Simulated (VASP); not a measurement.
# Ta3W (Pm-3n) in VASP: further runs

Ta3W is run at these levels: PBE; tasks: single point, relaxation of cell and atoms.

Everything below comes from runs of VASP 6.6.1. Logs are shortened: lines on timing, memory, paths and dates and some standing lists are left out, and cuts for length are marked.

### 1 The cell of the first run

Symmetry: Pm-3n, No. 223, cubic system. Conventional cell: a = 5.243 Å, b = 5.243 Å, c = 5.243 Å, α = 90.00°, β = 90.00°, γ = 90.00°. Within 3.5 Å of Ta (site symmetry -4m2) lie 10 Ta at 2.62 to 3.21 Å and 4 W at 2.93 Å. W (site symmetry m-3) has 12 Ta at 2.93 Å within 3.9 Å.

### 2 Single point, PBE

File INCAR:

```
  PREC = Accurate
  ENCUT = 500
  EDIFF = 1E-6
  ISMEAR = 0
  SIGMA = 0.1
  LREAL = False
  LASPH = True
  NELM = 120
  ALGO = Normal
  ISIF = 2
  LWAVE = False
  LCHARG = True
  GGA = PE
  LELF = True
  LVHAR = True
  NBANDS = 57
  GGA_COMPAT = False
```

File KPOINTS:

```
Automatic mesh
0
Gamma
  8 8 8
```

File POSCAR:

```
Ta3W
1.0
    5.2428051067      0.0000000000      0.0000000000
    0.0000000000      5.2428051067      0.0000000000
    0.0000000000      0.0000000000      5.2428051067
Ta W
6 2
Direct
    0.0000000000      0.5000000000      0.2500000000
    0.0000000000      0.5000000000      0.7500000000
    0.2500000000      0.0000000000      0.5000000000
    0.7500000000      0.0000000000      0.5000000000
    0.5000000000      0.7500000000      0.0000000000
    0.5000000000      0.2500000000      0.0000000000
    0.0000000000      0.0000000000      0.0000000000
    0.5000000000      0.5000000000      0.5000000000
```

Potentials or basis: VASP PAW PBE potentials, release 64 (Ta_pv, W_sv).

Started as:

```bash
cat potpaw_PBE.64/Ta_pv/POTCAR potpaw_PBE.64/W_sv/POTCAR > POTCAR
mpirun -np 1 vasp_std > vasp.out
```

OUTCAR:

```text
PREC = Accurate
   ENCUT = 500
   EDIFF = 1E-6
   ISMEAR = 0
   LREAL = False
   LASPH = True
   NELM = 120
   ISIF = 2
   GGA = PE

 ion  position               nearest neighbor table
   1  0.000  0.500  0.250-   2 2.62   2 2.62   8 2.93   7 2.93   7 2.93   8 2.93   4 3.21   5 3.21
                             3 3.21   4 3.21   6 3.21   5 3.21   6 3.21   3 3.21
   2  0.000  0.500  0.750-   1 2.62   1 2.62   8 2.93   7 2.93   7 2.93   8 2.93   4 3.21   5 3.21
                             3 3.21   4 3.21   6 3.21   5 3.21   6 3.21   3 3.21
   3  0.250  0.000  0.500-   4 2.62   4 2.62   8 2.93   7 2.93   8 2.93   7 2.93   1 3.21   5 3.21
                             6 3.21   5 3.21   1 3.21   2 3.21   6 3.21   2 3.21
   4  0.750  0.000  0.500-   3 2.62   3 2.62   8 2.93   7 2.93   8 2.93   7 2.93   1 3.21   5 3.21
                             6 3.21   5 3.21   1 3.21   2 3.21   6 3.21   2 3.21
   5  0.500  0.750  0.000-   6 2.62   6 2.62   8 2.93   8 2.93   7 2.93   7 2.93   3 3.21   3 3.21
                             4 3.21   4 3.21   1 3.21   1 3.21   2 3.21   2 3.21
   6  0.500  0.250  0.000-   5 2.62   5 2.62   8 2.93   8 2.93   7 2.93   7 2.93   3 3.21   3 3.21
                             4 3.21   4 3.21   1 3.21   1 3.21   2 3.21   2 3.21
   7  0.000  0.000  0.000-   1 2.93   2 2.93   3 2.93   4 2.93   5 2.93   6 2.93   3 2.93   4 2.93
                             1 2.93   2 2.93   5 2.93   6 2.93
   8  0.500  0.500  0.500-   1 2.93   2 2.93   3 2.93   4 2.93   5 2.93   6 2.93   5 2.93   6 2.93
                             3 2.93   4 2.93   1 2.93   2 2.93

  LATTYP: Found a simple cubic cell.
 ALAT       =     5.2428051067

  Lattice vectors:

 A1 = (   5.2428051067,   0.0000000000,   0.0000000000)
 A2 = (   0.0000000000,   5.2428051067,   0.0000000000)
 A3 = (   0.0000000000,   0.0000000000,   5.2428051067)

Analysis of symmetry for initial positions (statically):
=====================================================================
 Subroutine PRICEL returns:
 Original cell was already a primitive cell.

 Routine SETGRP: Setting up the symmetry group for a
 simple cubic supercell.

 Subroutine GETGRP returns: Found 48 space group operations
 (whereof 24 operations were pure point group operations)
 out of a pool of 48 trial point group operations.

The static configuration has the point symmetry T_h .
 The point group associated with its full space group is O_h .

Analysis of symmetry for dynamics (positions and initial velocities):
=====================================================================
 Subroutine PRICEL returns:
 Original cell was already a primitive cell.

 Routine SETGRP: Setting up the symmetry group for a
 simple cubic supercell.

 Subroutine GETGRP returns: Found 48 space group operations
 (whereof 24 operations were pure point group operations)
 out of a pool of 48 trial point group operations.

The dynamic configuration has the point symmetry T_h .
 The point group associated with its full space group is O_h .

 Subroutine INISYM returns: Found 48 space group operations
 (whereof 24 operations are pure point group operations),
 and found     1 'primitive' translations

----------------------------------------------------------------------------------------

                                     Primitive cell

  volume of cell :     144.1090

  direct lattice vectors                    reciprocal lattice vectors
     5.242805107  0.000000000  0.000000000     0.190737588  0.000000000  0.000000000
     0.000000000  5.242805107  0.000000000     0.000000000  0.190737588  0.000000000
     0.000000000  0.000000000  5.242805107     0.000000000  0.000000000  0.190737588

  length of vectors
     5.242805107  5.242805107  5.242805107     0.190737588  0.190737588  0.190737588

  position of ions in fractional coordinates (direct lattice)
     0.000000000  0.500000000  0.250000000
     0.000000000  0.500000000  0.750000000
     0.250000000  0.000000000  0.500000000
     0.750000000  0.000000000  0.500000000
     0.500000000  0.750000000  0.000000000
     0.500000000  0.250000000  0.000000000
     0.000000000  0.000000000  0.000000000
     0.500000000  0.500000000  0.500000000

  ion indices of the primitive-cell ions
   primitive index   ion index
                 1           1
                 2           2
                 3           3
                 4           4
                 5           5
                 6           6
                 7           7
                 8           8

----------------------------------------------------------------------------------------

 KPOINTS: Automatic mesh

Automatic generation of k-mesh.
 Grid dimensions read from file:
 generate k-points for:    8    8    8

 Generating k-lattice:

  Cartesian coordinates                     Fractional coordinates (reciprocal lattice)
     0.023842198  0.000000000  0.000000000     0.125000000  0.000000000  0.000000000
     0.000000000  0.023842198  0.000000000     0.000000000  0.125000000  0.000000000
     0.000000000  0.000000000  0.023842198     0.000000000  0.000000000  0.125000000

  Length of vectors
     0.023842198  0.023842198  0.023842198

  Shift w.r.t. Gamma in fractional coordinates (k-lattice)
     0.000000000  0.000000000  0.000000000

 Subroutine IBZKPT returns following result:
 ===========================================

 Found     35 irreducible k-points:

 Following reciprocal coordinates:
            Coordinates               Weight
  0.000000  0.000000  0.000000      1.000000
  0.125000  0.000000  0.000000      6.000000
  0.250000  0.000000  0.000000      6.000000
  0.375000  0.000000  0.000000      6.000000
  0.500000  0.000000  0.000000      3.000000
  0.125000  0.125000  0.000000     12.000000
[... 16 lines left out ...]
  0.375000  0.375000  0.125000     24.000000
  0.500000  0.375000  0.125000     24.000000
 [... further k-points ...]
   k-points           NKPTS =     35   k-points in BZ     NKDIM =     35   number of bands    NBANDS=     57
   number of dos      NEDOS =    301   number of ions     NIONS =      8
   total plane-waves  NPLWV =  64000
   dimension x,y,z NGX =    40 NGY =   40 NGZ =   40
   dimension x,y,z NGXF=    80 NGYF=   80 NGZF=   80
   ions per type =               6   2
   NGX,Y,Z   is equivalent  to a cutoff of  12.68, 12.68, 12.68 a.u.
   NGXF,Y,Z  is equivalent  to a cutoff of  25.37, 25.37, 25.37 a.u.
 SYSTEM =  unknown system
   PREC   = accura    normal or accurate (medium, high low for compatibility)
   ISTART =      0    job   : 0-new  1-cont  2-samecut
   ICHARG =      2    charge: 1-file 2-atom 10-const
   ISPIN  =      1    spin polarized calculation?
   LNONCOLLINEAR =      F non collinear calculations
   LSORBIT =      F    spin-orbit coupling
   LASPH  =      T    aspherical Exc in radial PAW
   ENCUT  =  500.0 eV  36.75 Ry    6.06 a.u.   9.56  9.56  9.56*2*pi/ulx,y,z
   NELM   =    120;   NELMIN=  2; NELMDL= -5     # of ELM steps
   EDIFF  = 0.1E-05   stopping-criterion for ELM
   LREAL  =      F    real-space projection
   EDIFFG = 0.1E-04   stopping-criterion for IOM
   NSW    =      0    number of steps for IOM
   IBRION =     -1    ionic relax: 0-MD 1-quasi-New 2-CG
   NFREE  =      0    steps in history (QN), initial steepest desc. (CG)
   ISIF   =      2    stress and relaxation
   ISYM   =      2    0-nonsym 1-usesym 2-fastsym
   POTIM  = 0.5000    time-step for ionic-motion
   TEBEG  =    0.0;   TEEND  =   0.0 temperature during run
   PSTRESS=    0.0 pullay stress
   NELECT =      94.0000    total number of electrons
   NUPDOWN=      -1.0000    fix difference up-down
   EMIN   =  10.00;   EMAX   =-10.00  energy-range for DOS
   EFERMI =   0.00;   METHOD = LEGACY
   ISMEAR =     0;   SIGMA  =   0.10  broadening in eV -4-tet -1-fermi 0-gaus
   EFERMI_NEDOS =   21; number of points for ismear=-14 and -15
   IALGO  =     38    algorithm
   IMIX   =      4    mixing-type and parameters
     AMIX     =   0.40;   BMIX     =  1.00
     AMIX_MAG =   1.60;   BMIX_MAG =  1.00
  volume/ion in A,a.u.               =      18.01       121.56
  Fermi-wavevector in a.u.,A,eV,Ry     =   1.419778  2.682991 27.426205  2.015769
  Thomas-Fermi vector in A             =   2.540763
   LORBIT       =      0    0 simple, 1 ext, 2 COOP (PROOUT), +10 PAW based schemes
   GGA     = PE    functional components
   LHFCALC =     F    Hartree Fock is set to
   AEXX    =    0.0000 exact exchange contribution
   IVDW    =     0    specifies the selected vdW correction
   LEPSILON=     F    determine dielectric tensor
   LRPA    =     F    only Hartree local field effects (RPA)
 non-spin polarized calculation
 Gauss-broadening in eV      SIGMA  =   0.10
  energy-cutoff  :      500.00
  volume of cell :      144.11
 maximum number of plane-waves:      3743
 NGX is ok and might be reduce to    40
   NGX = 19   NGY = 19   NGZ = 19

 number of electron      94.0000004 magnetization

 Free energy of the ion-electron system (eV)
  ---------------------------------------------------
  ext. energy  EPLUGINS =         0.00000000
  ---------------------------------------------------
  free energy    TOTEN  =       -96.66508079 eV

  energy without entropy =      -96.61481378  energy(sigma->0) =      -96.63994728

 E-fermi :   6.3965     XC(G=0): -12.6867

 val. band max:        6.3914759130   @ k =   0.1250   0.1250   0.0000
 cond. band min:       6.4170917583   @ k =   0.2500   0.1250   0.0000
 fundamental gap:      0.0256158452
 Fermi energy:         6.3965339494

 k-point     1 :       0.0000    0.0000    0.0000
  band No.  band energies     occupation
      1     -66.8620      2.00000
      2     -66.8620      2.00000
      3     -31.0962      2.00000
      4     -31.0962      2.00000
      5     -31.0962      2.00000
      6     -31.0823      2.00000
[... 49 lines left out ...]
     56       9.1837      0.00000
     57       9.6642      0.00000

 k-point     2 :       0.1250    0.0000    0.0000
  band No.  band energies     occupation
      1     -66.8620      2.00000
      2     -66.8620      2.00000
      3     -31.0960      2.00000
      4     -31.0960      2.00000
      5     -31.0938      2.00000
      6     -31.0831      2.00000
[... 49 lines left out ...]
     56       9.1675      0.00000
     57       9.7852      0.00000

 k-point     3 :       0.2500    0.0000    0.0000
  band No.  band energies     occupation
      1     -66.8620      2.00000
      2     -66.8620      2.00000
      3     -31.0956      2.00000
      4     -31.0956      2.00000
      5     -31.0879      2.00000
      6     -31.0852      2.00000
[... 1194 lines left out ...]
      1     -66.8620      2.00000
      2     -66.8620      2.00000
      3     -31.0924      2.00000
      4     -31.0905      2.00000
      5     -31.0871      2.00000
      6     -31.0810      2.00000
[... 49 lines left out ...]
     56       9.6792      0.00000
     57       9.8127      0.00000

 k-point    24 :       0.5000    0.3750    0.1250
  band No.  band energies     occupation
      1     -66.8620      2.00000
      2     -66.8620      2.00000
      3     -31.0923      2.00000
      4     -31.0913      2.00000
      5     -31.0871      2.00000
      6     -31.0798      2.00000
[... 49 lines left out ...]
     56       9.5207      0.00000
     57       9.8415      0.00000

 [... further k-points ...]
[... 5 lines left out ...]
  --------------------------------------------------------------------------------------
  -------------------------------------------------------------------------------------
  Total        0.1538007      0.1538007      0.1538007     -0.0000000     -0.0000000      0.0000000
  in kB        1.7099274      1.7099274      1.7099274     -0.0000000     -0.0000000      0.0000000
  external PRESSURE =       1.7099274 kB  Pullay stress =       0.0000000 kB

 VOLUME and BASIS-vectors are now :
 -----------------------------------------------------------------------------
  energy-cutoff  :      500.00
  volume of cell :      144.11
      direct lattice vectors                 reciprocal lattice vectors
     5.242805107  0.000000000  0.000000000     0.190737588  0.000000000  0.000000000
     0.000000000  5.242805107  0.000000000     0.000000000  0.190737588  0.000000000
     0.000000000  0.000000000  5.242805107     0.000000000  0.000000000  0.190737588

 POSITION                                       TOTAL-FORCE (eV/Angst)
 -----------------------------------------------------------------------------------
      0.00000      2.62140      1.31070         0.000000     -0.000000     -0.000000
      0.00000      2.62140      3.93210         0.000000      0.000000      0.000000
      1.31070      0.00000      2.62140         0.000000      0.000000      0.000000
      3.93210      0.00000      2.62140        -0.000000     -0.000000     -0.000000
      2.62140      3.93210      0.00000         0.000000     -0.000000      0.000000
      2.62140      1.31070      0.00000        -0.000000     -0.000000      0.000000
      0.00000      0.00000      0.00000         0.000000     -0.000000     -0.000000
      2.62140      2.62140      2.62140         0.000000     -0.000000     -0.000000
 -----------------------------------------------------------------------------------
    total drift:                               -0.000000     -0.000000     -0.000000

  FREE ENERGIE OF THE ION-ELECTRON SYSTEM (eV)
  ---------------------------------------------------
  free  energy   TOTEN  =       -96.6650807897 eV

  energy  without entropy=      -96.6148137756  energy(sigma->0) =      -96.63994728
```

Run time: 2.9 min. Hardware: 1 thread of AMD EPYC 9R45 (Zen 5), shared host; peak memory 0.34 GiB.

What came out:

```
Free energy            : -96.6651 eV
Pressure               : 0.2 GPa
Band gap on the k mesh : zero (band 47 reaches 6.60 eV, above the bottom of band 48 at 6.23 eV)
```

Levels at points of the mesh, in eV from the Fermi level:
```csv
k point,band 45,band 46,band 47,band 48,band 49,band 50
"(0.00, 0.00, 0.00)",-1.10,-1.10,-0.07,-0.07,0.18,0.18
"(0.50, 0.00, 0.00)",-0.36,-0.36,0.16,0.16,0.24,0.24
"(0.50, 0.50, 0.00)",-0.52,-0.43,-0.33,0.63,0.63,1.47
"(0.50, 0.50, 0.50)",-0.17,-0.17,-0.17,-0.17,-0.17,-0.17
```

Caveat: spin-orbit coupling is left out, which moves the levels of the heavy elements.

(Continued in part 2 of 2.)
